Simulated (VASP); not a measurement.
# CsRe (F-43m) in VASP: settings compared

The runs below take CsRe through band structure, with LDA, PBE.

Program: VASP 6.6.1. These are calculated values, not measurements. Logs are shortened: lines on timing, memory, paths and dates and some standing lists are left out, and cuts for length are marked.

## 1. Starting point

Symmetry: F-43m, No. 216, cubic system. Conventional cell: a = 6.845 Å, b = 6.845 Å, c = 6.845 Å, α = 90.00°, β = 90.00°, γ = 90.00°. Cs (site symmetry -43m) is surrounded by 4 Re at 2.96 Å. Re (site symmetry -43m) is surrounded by 4 Cs at 2.96 Å.

The cell was built by a generator and needn't be a form met in nature.

## 2. Band structure, LDA

POSCAR reads:

```
CsRe
1.0
    0.0000000000      3.4223023900      3.4223023900
    3.4223023900      0.0000000000      3.4223023900
    3.4223023900      3.4223023900      0.0000000000
Cs Re
1 1
Direct
    0.2500000000      0.2500000000      0.2500000000
    0.5000000000      0.5000000000      0.5000000000
```

INCAR.step1 reads:

```
SYSTEM = CsRe
PREC = Accurate
ENCUT = 520
EDIFF = 1E-7
ISMEAR = -1
SIGMA = 0.05
LREAL = .FALSE.
LASPH = .TRUE.
NELM = 100
ALGO = Normal
ISIF = 2
LWAVE = .FALSE.
LCHARG = .TRUE.
LMAXMIX = 4
NBANDS = 15
```

KPOINTS.step1 reads:

```
regular mesh
0
G
  2 2 2
  0 0 0
```

INCAR.step2 reads:

```
SYSTEM = CsRe
PREC = Accurate
ENCUT = 520
EDIFF = 1E-7
ISMEAR = 0
SIGMA = 0.05
LREAL = .FALSE.
LASPH = .TRUE.
NELM = 100
ALGO = Normal
ISIF = 2
LWAVE = .FALSE.
LCHARG = .FALSE.
LMAXMIX = 4
NBANDS = 15
ICHARG = 11
```

KPOINTS.step2 reads:

```
path GXWKGLUWLK,UX
15
line-mode
reciprocal
 0.0000000000  0.0000000000  0.0000000000  G
 0.5000000000  0.0000000000  0.5000000000  X

 0.5000000000  0.0000000000  0.5000000000  X
 0.5000000000  0.2500000000  0.7500000000  W

 0.5000000000  0.2500000000  0.7500000000  W
 0.3750000000  0.3750000000  0.7500000000  K

 0.3750000000  0.3750000000  0.7500000000  K
 0.0000000000  0.0000000000  0.0000000000  G

 0.0000000000  0.0000000000  0.0000000000  G
 0.5000000000  0.5000000000  0.5000000000  L

 0.5000000000  0.5000000000  0.5000000000  L
 0.6250000000  0.2500000000  0.6250000000  U

 0.6250000000  0.2500000000  0.6250000000  U
 0.5000000000  0.2500000000  0.7500000000  W

 0.5000000000  0.2500000000  0.7500000000  W
 0.5000000000  0.5000000000  0.5000000000  L

 0.5000000000  0.5000000000  0.5000000000  L
 0.3750000000  0.3750000000  0.7500000000  K

 0.6250000000  0.2500000000  0.6250000000  U
 0.5000000000  0.0000000000  0.5000000000  X
```

Potentials or basis: VASP PAW LDA potentials, release 64 (Cs_sv, Re).

Started as:

```bash
cat potpaw_LDA.64/Cs_sv/POTCAR potpaw_LDA.64/Re/POTCAR > POTCAR
cp INCAR.step1 INCAR
cp KPOINTS.step1 KPOINTS
mpirun -np 1 vasp_std > vasp.out
cp INCAR.step2 INCAR
cp KPOINTS.step2 KPOINTS
mpirun -np 1 vasp_std > vasp.out
```

OUTCAR:

```text
SYSTEM = CsRe
   PREC = Accurate
   ENCUT = 520
   EDIFF = 1E-7
   ISMEAR = 0
   LREAL = .FALSE.
   LASPH = .TRUE.
   NELM = 100
   ISIF = 2
   ICHARG = 11

 ion  position               nearest neighbor table
   1  0.250  0.250  0.250-   2 2.96   2 2.96   2 2.96   2 2.96
   2  0.500  0.500  0.500-   1 2.96   1 2.96   1 2.96   1 2.96

  LATTYP: Found a face centered cubic cell.
 ALAT       =     6.8446047800

  Lattice vectors:

 A1 = (   0.0000000000,   3.4223023900,   3.4223023900)
 A2 = (   3.4223023900,   0.0000000000,   3.4223023900)
 A3 = (   3.4223023900,   3.4223023900,   0.0000000000)

Analysis of symmetry for initial positions (statically):
=====================================================================
 Subroutine PRICEL returns:
 Original cell was already a primitive cell.

 Routine SETGRP: Setting up the symmetry group for a
 face centered cubic supercell.

 Subroutine GETGRP returns: Found 24 space group operations
 (whereof 24 operations were pure point group operations)
 out of a pool of 48 trial point group operations.

The static configuration has the point symmetry T_d .

Analysis of symmetry for dynamics (positions and initial velocities):
=====================================================================
 Subroutine PRICEL returns:
 Original cell was already a primitive cell.

 Routine SETGRP: Setting up the symmetry group for a
 face centered cubic supercell.

 Subroutine GETGRP returns: Found 24 space group operations
 (whereof 24 operations were pure point group operations)
 out of a pool of 48 trial point group operations.

The dynamic configuration has the point symmetry T_d .

 Subroutine INISYM returns: Found 24 space group operations
 (whereof 24 operations are pure point group operations),
 and found     1 'primitive' translations

----------------------------------------------------------------------------------------

                                     Primitive cell

  volume of cell :      80.1651

  direct lattice vectors                    reciprocal lattice vectors
     0.000000000  3.422302390  3.422302390    -0.146100474  0.146100474  0.146100474
     3.422302390  0.000000000  3.422302390     0.146100474 -0.146100474  0.146100474
     3.422302390  3.422302390  0.000000000     0.146100474  0.146100474 -0.146100474

  length of vectors
     4.839866454  4.839866454  4.839866454     0.253053443  0.253053443  0.253053443

  position of ions in fractional coordinates (direct lattice)
     0.250000000  0.250000000  0.250000000
     0.500000000  0.500000000  0.500000000

  ion indices of the primitive-cell ions
   primitive index   ion index
                 1           1
                 2           2

----------------------------------------------------------------------------------------

 KPOINTS: path GXWKGLUWLK,UX

Interpolating k-points between supplied coordinates.

 Line segments in fractional coordinates (reciprocal lattice):
    0.000000  0.000000  0.000000  ...  0.500000  0.000000  0.500000
    0.500000  0.000000  0.500000  ...  0.500000  0.250000  0.750000
    0.500000  0.250000  0.750000  ...  0.375000  0.375000  0.750000
    0.375000  0.375000  0.750000  ...  0.000000  0.000000  0.000000
    0.000000  0.000000  0.000000  ...  0.500000  0.500000  0.500000
    0.500000  0.500000  0.500000  ...  0.625000  0.250000  0.625000
    0.625000  0.250000  0.625000  ...  0.500000  0.250000  0.750000
    0.500000  0.250000  0.750000  ...  0.500000  0.500000  0.500000
    0.500000  0.500000  0.500000  ...  0.375000  0.375000  0.750000
    0.625000  0.250000  0.625000  ...  0.500000  0.000000  0.500000

 Generated    15 points on each line segment, for a total of    150 k-points:

 Following reciprocal coordinates:
            Coordinates               Weight
  0.000000  0.000000  0.000000      0.006667
  0.035714  0.000000  0.035714      0.006667
  0.071429  0.000000  0.071429      0.006667
  0.107143  0.000000  0.107143      0.006667
  0.142857  0.000000  0.142857      0.006667
  0.178571  0.000000  0.178571      0.006667
[... 16 lines left out ...]
  0.500000  0.125000  0.625000      0.006667
  0.500000  0.142857  0.642857      0.006667
 [... further k-points ...]
   k-points           NKPTS =    150   k-points in BZ     NKDIM =    150   number of bands    NBANDS=     15
   number of dos      NEDOS =    301   number of ions     NIONS =      2
   total plane-waves  NPLWV =  46656
   dimension x,y,z NGX =    36 NGY =   36 NGZ =   36
   dimension x,y,z NGXF=    72 NGYF=   72 NGZF=   72
   ions per type =               1   1
   NGX,Y,Z   is equivalent  to a cutoff of  12.37, 12.37, 12.37 a.u.
   NGXF,Y,Z  is equivalent  to a cutoff of  24.73, 24.73, 24.73 a.u.
 SYSTEM =  CsRe
   PREC   = accura    normal or accurate (medium, high low for compatibility)
   ISTART =      0    job   : 0-new  1-cont  2-samecut
   ICHARG =     11    charge: 1-file 2-atom 10-const
   ISPIN  =      1    spin polarized calculation?
   LNONCOLLINEAR =      F non collinear calculations
   LSORBIT =      F    spin-orbit coupling
   LASPH  =      T    aspherical Exc in radial PAW
   ENCUT  =  520.0 eV  38.22 Ry    6.18 a.u.   9.00  9.00  9.00*2*pi/ulx,y,z
   NELM   =    100;   NELMIN=  2; NELMDL=  0     # of ELM steps
   EDIFF  = 0.1E-06   stopping-criterion for ELM
   LREAL  =      F    real-space projection
   EDIFFG = 0.1E-05   stopping-criterion for IOM
   NSW    =      0    number of steps for IOM
   IBRION =     -1    ionic relax: 0-MD 1-quasi-New 2-CG
   NFREE  =      0    steps in history (QN), initial steepest desc. (CG)
   ISIF   =      2    stress and relaxation
   ISYM   =      2    0-nonsym 1-usesym 2-fastsym
   POTIM  = 0.5000    time-step for ionic-motion
   TEBEG  =    0.0;   TEEND  =   0.0 temperature during run
   PSTRESS=    0.0 pullay stress
   NELECT =      16.0000    total number of electrons
   NUPDOWN=      -1.0000    fix difference up-down
   EMIN   =  10.00;   EMAX   =-10.00  energy-range for DOS
   EFERMI =   0.00;   METHOD = LEGACY
   ISMEAR =     0;   SIGMA  =   0.05  broadening in eV -4-tet -1-fermi 0-gaus
   EFERMI_NEDOS =   21; number of points for ismear=-14 and -15
   IALGO  =     38    algorithm
   IMIX   =      4    mixing-type and parameters
     AMIX     =   0.40;   BMIX     =  1.00
     AMIX_MAG =   1.60;   BMIX_MAG =  1.00
  volume/ion in A,a.u.               =      40.08       270.49
  Fermi-wavevector in a.u.,A,eV,Ry     =   0.956724  1.807945 12.453683  0.915320
  Thomas-Fermi vector in A             =   2.085677
   LORBIT       =      0    0 simple, 1 ext, 2 COOP (PROOUT), +10 PAW based schemes
   GGA     = CA    functional components
   LHFCALC =     F    Hartree Fock is set to
   AEXX    =    0.0000 exact exchange contribution
   IVDW    =     0    specifies the selected vdW correction
   LEPSILON=     F    determine dielectric tensor
   LRPA    =     F    only Hartree local field effects (RPA)
 non-spin polarized calculation
 Gauss-broadening in eV      SIGMA  =   0.05
  energy-cutoff  :      520.00
  volume of cell :       80.17
 maximum number of plane-waves:      2182
 NGX is ok and might be reduce to    36

 number of electron      16.0000001 magnetization

 Free energy of the ion-electron system (eV)
  ---------------------------------------------------
  ext. energy  EPLUGINS =         0.00000000
  ---------------------------------------------------
  free energy    TOTEN  =        -6.41633940 eV

  energy without entropy =       -6.40886087  energy(sigma->0) =       -6.41260013

 E-fermi :   1.1394     XC(G=0):  -8.6668

 val. band max:        1.1334503503   @ k =   0.5000   0.0714   0.5714
 cond. band min:       1.1494823182   @ k =   0.5625   0.1250   0.5625
 fundamental gap:      0.0160319679
 Fermi energy:         1.1394021991

 k-point     1 :       0.0000    0.0000    0.0000
  band No.  band energies     occupation
      1     -20.7616      2.00000
      2      -7.7102      2.00000
      3      -7.7102      2.00000
      4      -7.7102      2.00000
      5      -1.2014      2.00000
      6       0.5575      2.00000
      7       0.5575      2.00000
      8       1.5974      0.00000
      9       1.5974      0.00000
     10       1.5974      0.00000
     11       4.5337      0.00000
     12       4.5337      0.00000
     13       4.5337      0.00000
     14       7.8619      0.00000
     15       8.8404      0.00000

 k-point     2 :       0.0357    0.0000    0.0357
  band No.  band energies     occupation
      1     -20.7608      2.00000
      2      -7.7182      2.00000
      3      -7.7105      2.00000
      4      -7.7105      2.00000
      5      -1.1720      2.00000
      6       0.5428      2.00000
      7       0.5630      2.00000
      8       1.5890      0.00000
      9       1.5890      0.00000
     10       1.6019      0.00000
     11       4.4679      0.00000
     12       4.5491      0.00000
     13       4.5491      0.00000
     14       7.9542      0.00000
     15       8.7729      0.00000

 k-point     3 :       0.0714    0.0000    0.0714
  band No.  band energies     occupation
      1     -20.7583      2.00000
      2      -7.7414      2.00000
      3      -7.7113      2.00000
      4      -7.7113      2.00000
      5      -1.0851      2.00000
      6       0.5014      2.00000
      7       0.5794      2.00000
      8       1.5642      0.00000
      9       1.5642      0.00000
     10       1.6120      0.00000
     11       4.2935      0.00000
     12       4.5954      0.00000
     13       4.5954      0.00000
     14       8.1759      0.00000
     15       8.6738      0.00000
[... 343 lines left out ...]
 k-point    23 :       0.5000    0.1250    0.6250
  band No.  band energies     occupation
      1     -20.6947      2.00000
      2      -8.1608      2.00000
      3      -7.7920      2.00000
      4      -7.7300      2.00000
      5       0.0855      2.00000
      6       0.1548      2.00000
      7       0.8271      2.00000
      8       0.9953      1.99995
      9       1.2327      0.00834
     10       1.9086      0.00000
     11       3.3910      0.00000
     12       5.7396      0.00000
     13       5.9878      0.00000
     14       7.1937      0.00000
     15       8.3282      0.00000

 k-point    24 :       0.5000    0.1429    0.6429
  band No.  band energies     occupation
      1     -20.6947      2.00000
      2      -8.1458      2.00000
      3      -7.8091      2.00000
      4      -7.7305      2.00000
      5       0.0773      2.00000
      6       0.1676      2.00000
      7       0.8109      2.00000
      8       1.0065      1.99983
      9       1.2684      0.00026
     10       1.8737      0.00000
     11       3.4832      0.00000
     12       5.5240      0.00000
     13       5.9737      0.00000
     14       7.2413      0.00000
     15       8.3980      0.00000

 [... further k-points ...]

------------------------ aborting loop because EDIFF is reached ----------------------------------------

  FORCE on cell =-STRESS in cart. coord.  units (eV):
  Direction    XX          YY          ZZ          XY          YZ          ZX
  --------------------------------------------------------------------------------------
  -------------------------------------------------------------------------------------
  Total       -1.7033820     -1.7033820     -1.7033820     -0.0000000     -0.0000000      0.0000000
  in kB      -34.0437576    -34.0437576    -34.0437576     -0.0000000     -0.0000000      0.0000000
  external PRESSURE =     -34.0437576 kB  Pullay stress =       0.0000000 kB

 VOLUME and BASIS-vectors are now :
 -----------------------------------------------------------------------------
  energy-cutoff  :      520.00
  volume of cell :       80.17
      direct lattice vectors                 reciprocal lattice vectors
     0.000000000  3.422302390  3.422302390    -0.146100474  0.146100474  0.146100474
     3.422302390  0.000000000  3.422302390     0.146100474 -0.146100474  0.146100474
     3.422302390  3.422302390  0.000000000     0.146100474  0.146100474 -0.146100474

 POSITION                                       TOTAL-FORCE (eV/Angst)
 -----------------------------------------------------------------------------------
      1.71115      1.71115      1.71115         0.000000      0.000000      0.000000
      3.42230      3.42230      3.42230        -0.000000     -0.000000     -0.000000
 -----------------------------------------------------------------------------------
    total drift:                               -0.000000     -0.000000     -0.000000

  FREE ENERGIE OF THE ION-ELECTRON SYSTEM (eV)
  ---------------------------------------------------
  free  energy   TOTEN  =        -6.4163393998 eV

  energy  without entropy=       -6.4088608680  energy(sigma->0) =       -6.41260013
```

Run time: 1.7 min. Hardware: 1 thread of Intel Xeon Platinum 8259CL at 2.50GHz (Skylake/Cascade Lake), shared host; peak memory 0.31 GiB.

These settings aren't checked as converged: the numbers below hold their error.

Results:

```yaml
Band_gap_along_the_path: none (metal or under the smearing width)
```

Caveat: the k mesh is coarse (spacing up to 0.79 Å⁻¹), so the values aren't converged; the log is that of the step along the path at fixed density, whose energy, stress, charges and moments have no meaning; spin-orbit coupling is left out, which moves the levels of the heavy elements.

## 3. Band structure, PBE

INCAR reads:

```
PREC = Accurate
ENCUT = 600
EDIFF = 1E-7
ISMEAR = -1
SIGMA = 0.05
LREAL = False
LASPH = True
NELM = 60
ALGO = Fast
ISIF = 2
LWAVE = False
LCHARG = False
LMAXMIX = 4
GGA = PE
NBANDS = 15
```

KPOINTS reads:

```
regular mesh
0
Gamma
  7 7 7
```

POSCAR is that of step 2.

KPOINTS_OPT reads:

```
path GXWKGLUWLK,UX
20
line-mode
reciprocal
 0.0000000000  0.0000000000  0.0000000000  G
 0.5000000000  0.0000000000  0.5000000000  X

 0.5000000000  0.0000000000  0.5000000000  X
 0.5000000000  0.2500000000  0.7500000000  W

 0.5000000000  0.2500000000  0.7500000000  W
 0.3750000000  0.3750000000  0.7500000000  K

 0.3750000000  0.3750000000  0.7500000000  K
 0.0000000000  0.0000000000  0.0000000000  G

 0.0000000000  0.0000000000  0.0000000000  G
 0.5000000000  0.5000000000  0.5000000000  L

 0.5000000000  0.5000000000  0.5000000000  L
 0.6250000000  0.2500000000  0.6250000000  U

 0.6250000000  0.2500000000  0.6250000000  U
 0.5000000000  0.2500000000  0.7500000000  W

 0.5000000000  0.2500000000  0.7500000000  W
 0.5000000000  0.5000000000  0.5000000000  L

 0.5000000000  0.5000000000  0.5000000000  L
 0.3750000000  0.3750000000  0.7500000000  K

 0.6250000000  0.2500000000  0.6250000000  U
 0.5000000000  0.0000000000  0.5000000000  X
```

Potentials or basis: VASP PAW PBE potentials, release 64 (Cs_sv, Re).

Started as:

```bash
cat potpaw_PBE.64/Cs_sv/POTCAR potpaw_PBE.64/Re/POTCAR > POTCAR
mpirun -np 1 vasp_std > vasp.out
```

It took 4.8 min on 1 thread of Intel Xeon Platinum 8488C (Sapphire Rapids), shared host; peak memory 0.27 GiB.

It converged, with:

```
Free energy             : -4.8248 eV
Pressure                : -0.8 GPa
Band gap along the path : none (metal or under the smearing width)
```

Levels at the corners of the path, in eV from the Fermi level:
| point | band 5 | band 6 | band 7 | band 8 | band 9 | band 10 | band 11 | band 12 |
| --- | --- | --- | --- | --- | --- | --- | --- | --- |
| Γ | -2.30 | -0.62 | -0.62 | 0.48 | 0.48 | 0.48 | 3.40 | 3.40 |
| X | -1.05 | -0.99 | -0.18 | -0.18 | -0.13 | 0.89 | 1.99 | 5.01 |
| X | -1.05 | -0.99 | -0.18 | -0.18 | -0.13 | 0.89 | 1.99 | 5.01 |
| W | -1.06 | -0.92 | -0.41 | -0.07 | 0.29 | 0.55 | 3.01 | 3.43 |
| W | -1.06 | -0.92 | -0.41 | -0.07 | 0.29 | 0.55 | 3.01 | 3.43 |
| K | -1.10 | -0.77 | -0.48 | -0.04 | 0.13 | 0.58 | 2.52 | 4.41 |
| K | -1.10 | -0.77 | -0.48 | -0.04 | 0.13 | 0.58 | 2.52 | 4.41 |
| Γ | -2.30 | -0.62 | -0.62 | 0.48 | 0.48 | 0.48 | 3.40 | 3.40 |
| Γ | -2.30 | -0.62 | -0.62 | 0.48 | 0.48 | 0.48 | 3.40 | 3.40 |
| L | -0.67 | -0.50 | -0.50 | -0.50 | 0.04 | 0.04 | 2.80 | 4.20 |
| L | -0.67 | -0.50 | -0.50 | -0.50 | 0.04 | 0.04 | 2.80 | 4.20 |
| U | -1.10 | -0.77 | -0.48 | -0.04 | 0.13 | 0.58 | 2.52 | 4.41 |
| U | -1.10 | -0.77 | -0.48 | -0.04 | 0.13 | 0.58 | 2.52 | 4.41 |
| W | -1.06 | -0.92 | -0.41 | -0.07 | 0.29 | 0.55 | 3.01 | 3.43 |
| W | -1.06 | -0.92 | -0.41 | -0.07 | 0.29 | 0.55 | 3.01 | 3.43 |
| L | -0.67 | -0.50 | -0.50 | -0.50 | 0.04 | 0.04 | 2.80 | 4.20 |
| L | -0.67 | -0.50 | -0.50 | -0.50 | 0.04 | 0.04 | 2.80 | 4.20 |
| K | -1.10 | -0.77 | -0.48 | -0.04 | 0.13 | 0.58 | 2.52 | 4.41 |
| U | -1.10 | -0.77 | -0.48 | -0.04 | 0.13 | 0.58 | 2.52 | 4.41 |
| X | -1.05 | -0.99 | -0.18 | -0.18 | -0.13 | 0.89 | 1.99 | 5.01 |

Caveat: spin-orbit coupling is left out, which moves the levels of the heavy elements.
